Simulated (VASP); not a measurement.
# TbCd2 (P6/mmm) in VASP: relaxation of shape and atoms at fixed volume with PBE+U

Aim: the relaxation of shape and atoms at fixed volume of TbCd2 with PBE+U.

Everything below comes from runs of VASP 6.6.1. Logs are shortened: lines on timing, memory, paths and dates and some standing lists are left out, and cuts for length are marked.

## 1. Starting point

Symmetry: P6/mmm, No. 191, hexagonal system. Conventional cell: a = 4.248 Å, b = 4.248 Å, c = 4.600 Å, α = 90.00°, β = 90.00°, γ = 120.00°. Tb (site symmetry 6/mmm) has 12 Cd at 3.36 Å as nearest neighbours. Around Cd (site symmetry -6m2) lie 3 Cd at 2.45 Å.

The cell comes from a database or a generator and needn't be the stable form of this composition.

## 2. Relaxation of shape and atoms at fixed volume, PBE+U, collinear spin, typed start

Contents of INCAR:

```
SYSTEM = TbCd2
ALGO = Normal ; EDIFF = 1E-7
EDIFFG = -0.015 ; ENCUT = 600
GGA = PE ; IBRION = 2
ISIF = 4 ; ISMEAR = 0
ISPIN = 2 ; LASPH = .True.
LCHARG = .False. ; LDAU = .True.
LDAUJ = 0 0 ; LDAUL = 3 -1
LDAUPRINT = 1 ; LDAUTYPE = 2
LDAUU = 6 0 ; LMAXMIX = 6
LORBIT = 11 ; LREAL = .False.
LWAVE = .False. ; MAGMOM = 6.94 0 0
NELM = 150 ; NSW = 60
PREC = Accurate ; SIGMA = 0.05
```

Contents of KPOINTS:

```
k-points
0
Gamma
  8 8 6
  0 0 0
```

Contents of POSCAR:

```
TbCd2
1.0
    4.2480352767      0.0000000000      0.0000000000
   -2.1240176383      3.6789064658      0.0000000000
    0.0000000000      0.0000000000      4.5996114408
Tb Cd
1 2
Direct
    0.0000000000      0.0000000000      0.0000000000
    0.3333333333      0.6666666667      0.5000000000
    0.6666666667      0.3333333333      0.5000000000
```

Potentials or basis: VASP PAW PBE potentials, release 64 (Tb, Cd).

Command:

```console
> cat potpaw_PBE.64/Tb/POTCAR potpaw_PBE.64/Cd/POTCAR > POTCAR
> mpirun -np 1 vasp_std > vasp.out
```

OUTCAR:

```text
SYSTEM = TbCd2
   EDIFF = 1E-7
   EDIFFG = -0.015
   ENCUT = 600
   GGA = PE
   IBRION = 2
   ISIF = 4
   ISMEAR = 0
   ISPIN = 2
   LASPH = .True.
   LORBIT = 11
   LREAL = .False.
   NELM = 150
   NSW = 60
   PREC = Accurate

 ion  position               nearest neighbor table
   1  0.000  0.000  0.000-   2 3.36   3 3.36   2 3.36   3 3.36   2 3.36   2 3.36   3 3.36   3 3.36
                             3 3.36   3 3.36   2 3.36   2 3.36
   2  0.333  0.667  0.500-   3 2.45   3 2.45   3 2.45   1 3.36   1 3.36   1 3.36   1 3.36   1 3.36
                             1 3.36
   3  0.667  0.333  0.500-   2 2.45   2 2.45   2 2.45   1 3.36   1 3.36   1 3.36   1 3.36   1 3.36
                             1 3.36

  LATTYP: Found a hexagonal cell.
 ALAT       =     4.2480352767
 C/A-ratio  =     1.0827620632

  Lattice vectors:

 A1 = (   4.2480352767,   0.0000000000,   0.0000000000)
 A2 = (  -2.1240176383,   3.6789064658,   0.0000000000)
 A3 = (   0.0000000000,   0.0000000000,   4.5996114408)

Analysis of symmetry for initial positions (statically):
=====================================================================
 Subroutine PRICEL returns:
 Original cell was already a primitive cell.

 Routine SETGRP: Setting up the symmetry group for a
 hexagonal supercell.

 Subroutine GETGRP returns: Found 24 space group operations
 (whereof 24 operations were pure point group operations)
 out of a pool of 24 trial point group operations.

The static configuration has the point symmetry D_6h.

Analysis of symmetry for dynamics (positions and initial velocities):
=====================================================================
 Subroutine PRICEL returns:
 Original cell was already a primitive cell.

 Routine SETGRP: Setting up the symmetry group for a
 hexagonal supercell.

 Subroutine GETGRP returns: Found 24 space group operations
 (whereof 24 operations were pure point group operations)
 out of a pool of 24 trial point group operations.

The dynamic configuration has the point symmetry D_6h.

Analysis of structural, dynamic, and magnetic symmetry:
=====================================================================
 Subroutine PRICEL returns:
 Original cell was already a primitive cell.

 Routine SETGRP: Setting up the symmetry group for a
 hexagonal supercell.

 Subroutine GETGRP returns: Found 24 space group operations
 (whereof 24 operations were pure point group operations)
 out of a pool of 24 trial point group operations.

The overall configuration has the point symmetry D_6h.

 Subroutine INISYM returns: Found 24 space group operations
 (whereof 24 operations are pure point group operations),
 and found     1 'primitive' translations

----------------------------------------------------------------------------------------

                                     Primitive cell

  volume of cell :      71.8833

  direct lattice vectors                    reciprocal lattice vectors
[... 125 lines left out ...]
 spin polarized calculation
 Gauss-broadening in eV      SIGMA  =   0.05
  energy-cutoff  :      600.00
  volume of cell :       71.88
 maximum number of plane-waves:      2431
 NGX is ok and might be reduce to    36
   NGX = 17   NGY = 17   NGZ = 19

--------------------------------------- Ionic step        1  -------------------------------------------

 number of electron      42.9999997 magnetization       3.6557610

 Free energy of the ion-electron system (eV)
  ---------------------------------------------------
  ext. energy  EPLUGINS =         0.00000000
  ---------------------------------------------------
  free energy    TOTEN  =        -6.56243664 eV

  energy without entropy =       -6.55207553  energy(sigma->0) =       -6.55725608

------------------------ aborting loop because EDIFF is reached ----------------------------------------

  FORCE on cell =-STRESS in cart. coord.  units (eV):
  Direction    XX          YY          ZZ          XY          YZ          ZX
  --------------------------------------------------------------------------------------
  -------------------------------------------------------------------------------------
  Total       12.2912166     12.2912166      1.0880558      0.0000000      0.0000000      0.0000000
  in kB      273.9538747    273.9538747     24.2512283      0.0000000      0.0000000      0.0000000
  external PRESSURE =     190.7196592 kB  Pullay stress =       0.0000000 kB
[... 55 lines left out ...]
  FREE ENERGIE OF THE ION-ELECTRON SYSTEM (eV)
  ---------------------------------------------------
  free  energy   TOTEN  =       -10.6120655105 eV

  energy  without entropy=      -10.6086426827  energy(sigma->0) =      -10.61035410

atom =   1  type =  1  l = 3

 onsite density matrix

spin component  1

  0.9927 -0.0000  0.0000  0.0000 -0.0000  0.0000 -0.0000
 -0.0000  0.9922 -0.0000 -0.0000  0.0000 -0.0000 -0.0000
  0.0000 -0.0000  0.9914  0.0000  0.0000 -0.0000  0.0000
  0.0000 -0.0000  0.0000  0.9890  0.0000  0.0000  0.0000
 -0.0000  0.0000  0.0000  0.0000  0.9914 -0.0000  0.0000
  0.0000 -0.0000 -0.0000  0.0000 -0.0000  0.9922 -0.0000
 -0.0000 -0.0000  0.0000  0.0000  0.0000 -0.0000  0.9930

spin component  2

  0.0026  0.0000  0.0000 -0.0000 -0.0000  0.0000 -0.0000
  0.0000  0.0043  0.0000 -0.0000  0.0000  0.0000 -0.0000
  0.0000  0.0000  0.0018  0.0000  0.0000 -0.0000  0.0000
 -0.0000 -0.0000  0.0000  0.9834 -0.0000  0.0000 -0.0000
 -0.0000  0.0000  0.0000 -0.0000  0.0018  0.0000  0.0000
  0.0000  0.0000 -0.0000  0.0000  0.0000  0.0043  0.0000
 -0.0000 -0.0000  0.0000 -0.0000  0.0000  0.0000  0.0048

 occupancies and eigenvectors

  o =  0.0018  v =  0.0000  0.0000  0.0000  0.0000  0.0000  0.0000  0.0000 -0.0000 -0.0000  0.6764 -0.0000 -0.7365  0.0000 -0.0000      0.0000  0.0000  0.0000  0.0000  0.0000  0.0000  0.0000  0.0000  0.0000  0.0000  0.0000  0.0000  0.0000  0.0000
  o =  0.0018  v =  0.0000  0.0000  0.0000  0.0000  0.0000  0.0000  0.0000  0.0000  0.0000  0.7365 -0.0000  0.6764 -0.0000 -0.0000      0.0000  0.0000  0.0000  0.0000  0.0000  0.0000  0.0000  0.0000  0.0000  0.0000  0.0000  0.0000  0.0000  0.0000
  o =  0.0026  v =  0.0000  0.0000  0.0000  0.0000  0.0000  0.0000  0.0000  1.0000 -0.0000  0.0000  0.0000 -0.0000 -0.0000  0.0000      0.0000  0.0000  0.0000  0.0000  0.0000  0.0000  0.0000  0.0000  0.0000  0.0000  0.0000  0.0000  0.0000  0.0000
  o =  0.0043  v =  0.0000  0.0000  0.0000  0.0000  0.0000  0.0000  0.0000 -0.0000 -0.0000  0.0000  0.0000 -0.0000 -1.0000  0.0000      0.0000  0.0000  0.0000  0.0000  0.0000  0.0000  0.0000  0.0000  0.0000  0.0000  0.0000  0.0000  0.0000  0.0000
  o =  0.0043  v =  0.0000  0.0000  0.0000  0.0000  0.0000  0.0000  0.0000 -0.0000 -1.0000 -0.0000 -0.0000  0.0000  0.0000 -0.0000      0.0000  0.0000  0.0000  0.0000  0.0000  0.0000  0.0000  0.0000  0.0000  0.0000  0.0000  0.0000  0.0000  0.0000
  o =  0.0048  v =  0.0000  0.0000  0.0000  0.0000  0.0000  0.0000  0.0000  0.0000  0.0000 -0.0000 -0.0000 -0.0000 -0.0000 -1.0000      0.0000  0.0000  0.0000  0.0000  0.0000  0.0000  0.0000  0.0000  0.0000  0.0000  0.0000  0.0000  0.0000  0.0000
  o =  0.9834  v =  0.0000  0.0000  0.0000  0.0000  0.0000  0.0000  0.0000 -0.0000 -0.0000  0.0000  1.0000 -0.0000  0.0000 -0.0000      0.0000  0.0000  0.0000  0.0000  0.0000  0.0000  0.0000  0.0000  0.0000  0.0000  0.0000  0.0000  0.0000  0.0000
  o =  0.9890  v = -0.0000  0.0000  0.0000  1.0000  0.0000 -0.0000 -0.0000  0.0000  0.0000  0.0000  0.0000  0.0000  0.0000  0.0000      0.0000  0.0000  0.0000  0.0000  0.0000  0.0000  0.0000  0.0000  0.0000  0.0000  0.0000  0.0000  0.0000  0.0000
  o =  0.9914  v = -0.0000 -0.0000  0.6685 -0.0000 -0.7437  0.0000 -0.0000  0.0000  0.0000  0.0000  0.0000  0.0000  0.0000  0.0000      0.0000  0.0000  0.0000  0.0000  0.0000  0.0000  0.0000  0.0000  0.0000  0.0000  0.0000  0.0000  0.0000  0.0000
  o =  0.9914  v =  0.0000 -0.0000  0.7437 -0.0000  0.6685  0.0000 -0.0000  0.0000  0.0000  0.0000  0.0000  0.0000  0.0000  0.0000      0.0000  0.0000  0.0000  0.0000  0.0000  0.0000  0.0000  0.0000  0.0000  0.0000  0.0000  0.0000  0.0000  0.0000
  o =  0.9922  v = -0.0000 -0.9998 -0.0000  0.0000  0.0000  0.0197 -0.0000  0.0000  0.0000  0.0000  0.0000  0.0000  0.0000  0.0000      0.0000  0.0000  0.0000  0.0000  0.0000  0.0000  0.0000  0.0000  0.0000  0.0000  0.0000  0.0000  0.0000  0.0000
  o =  0.9922  v =  0.0000 -0.0197  0.0000 -0.0000  0.0000 -0.9998 -0.0000  0.0000  0.0000  0.0000  0.0000  0.0000  0.0000  0.0000      0.0000  0.0000  0.0000  0.0000  0.0000  0.0000  0.0000  0.0000  0.0000  0.0000  0.0000  0.0000  0.0000  0.0000
  o =  0.9927  v = -1.0000  0.0000 -0.0000 -0.0000  0.0000 -0.0000 -0.0000  0.0000  0.0000  0.0000  0.0000  0.0000  0.0000  0.0000      0.0000  0.0000  0.0000  0.0000  0.0000  0.0000  0.0000  0.0000  0.0000  0.0000  0.0000  0.0000  0.0000  0.0000
  o =  0.9930  v =  0.0000  0.0000 -0.0000 -0.0000 -0.0000  0.0000 -1.0000  0.0000  0.0000  0.0000  0.0000  0.0000  0.0000  0.0000      0.0000  0.0000  0.0000  0.0000  0.0000  0.0000  0.0000  0.0000  0.0000  0.0000  0.0000  0.0000  0.0000  0.0000

--------------------------------------- Ionic step        3  -------------------------------------------

 number of electron      42.9999998 magnetization       6.5714058

 Free energy of the ion-electron system (eV)
  ---------------------------------------------------
  ext. energy  EPLUGINS =         0.00000000
  ---------------------------------------------------
  free energy    TOTEN  =       -11.20170798 eV

  energy without entropy =      -11.19851758  energy(sigma->0) =      -11.20011278

 E-fermi :   3.1023     XC(G=0): -10.8621

 val. band max:        3.0953472487   @ k =   0.3750   0.2500   0.3333
 cond. band min:       3.1104013318   @ k =   0.1250   0.1250   0.1667
 fundamental gap:      0.0150540831
 Fermi energy:         3.1023431415

 spin component 1

 k-point     1 :       0.0000    0.0000    0.0000
  band No.  band energies     occupation
      1     -44.1694      1.00000
      2     -20.9210      1.00000
      3     -20.9210      1.00000
      4     -19.7786      1.00000
      5      -6.5558      1.00000
      6      -6.5388      1.00000
[... 1513 lines left out ...]
  FREE ENERGIE OF THE ION-ELECTRON SYSTEM (eV)
  ---------------------------------------------------
  free  energy   TOTEN  =       -11.2017079792 eV

  energy  without entropy=      -11.1985175831  energy(sigma->0) =      -11.20011278

 reached required accuracy - stopping structural energy minimisation

 total charge

# of ion       s       p       d       f       tot
--------------------------------------------------
    1        2.052   5.625   0.575   7.939  16.191
    2        0.564   0.383   9.442   0.000  10.388
    3        0.564   0.383   9.442   0.000  10.388
--------------------------------------------------
tot          3.179   6.391  19.459   7.939  36.968

 magnetization (x)

# of ion       s       p       d       f       tot
--------------------------------------------------
    1        0.005  -0.046   0.175   5.935   6.070
    2       -0.011   0.016   0.007   0.000   0.012
    3       -0.011   0.016   0.007   0.000   0.012
--------------------------------------------------
tot         -0.016  -0.014   0.189   5.935   6.094
```

Wall time 58 min (1 thread of Intel Xeon Platinum 8488C (Sapphire Rapids), shared host); peak memory 0.41 GiB.

Results:

```
Free energy                                           : -11.2017 eV
Energy gained by relaxing                             : 1546.4 meV/atom
Ionic steps                                           : 3
Pressure after relaxing                               : 2.5 GPa
Band gap on the k mesh                                : none (metal or under the smearing width)
Net moment                                            : 6.57 μB per cell
Site moments                                          : Tb +6.07; Cd +0.01 μB
Valence electrons inside the program's atomic spheres : Tb 16.19; Cd 10.39
```

Step by step:
| step | energy change (eV) | largest force (eV/Å) | pressure (GPa) | volume (Å³) |
| --- | --- | --- | --- | --- |
| 1 | 0.0000 | 0.0000 | 19.07 | 71.88 |
| 2 | -4.0496 | 0.0000 | 8.46 | 71.88 |
| 3 | -4.6393 | 0.0000 | 2.46 | 71.88 |

Final structure:
```yaml
crystal:
  lattice:
    - [4.93507, 0.00000, 0.00000]
    - [-2.46754, 4.27390, 0.00000]
    - [0.00000, 0.00000, 3.40808]
  atoms:
    - { symbol: Tb, position: [0.00000, 0.00000, 0.00000] }
    - { symbol: Cd, position: [0.33333, 0.66667, 0.50000] }
    - { symbol: Cd, position: [0.66667, 0.33333, 0.50000] }
```

Eigenvalues of the final occupation matrices:
| site | spin | trace | eigenvalues |
| --- | --- | --- | --- |
| site 1 f | 1 | 6.94 | 0.99 0.99 0.99 0.99 0.99 0.99 0.99 |
| site 1 f | 2 | 1.00 | 0.00 0.00 0.00 0.00 0.00 0.00 0.98 |

Caveat: the magnetic or orbital state may not be the lowest; the electronic state changed during the relaxation; spin-orbit coupling is left out, which moves the levels of the heavy elements. The state reached can hang on the start; a lower one may exist.
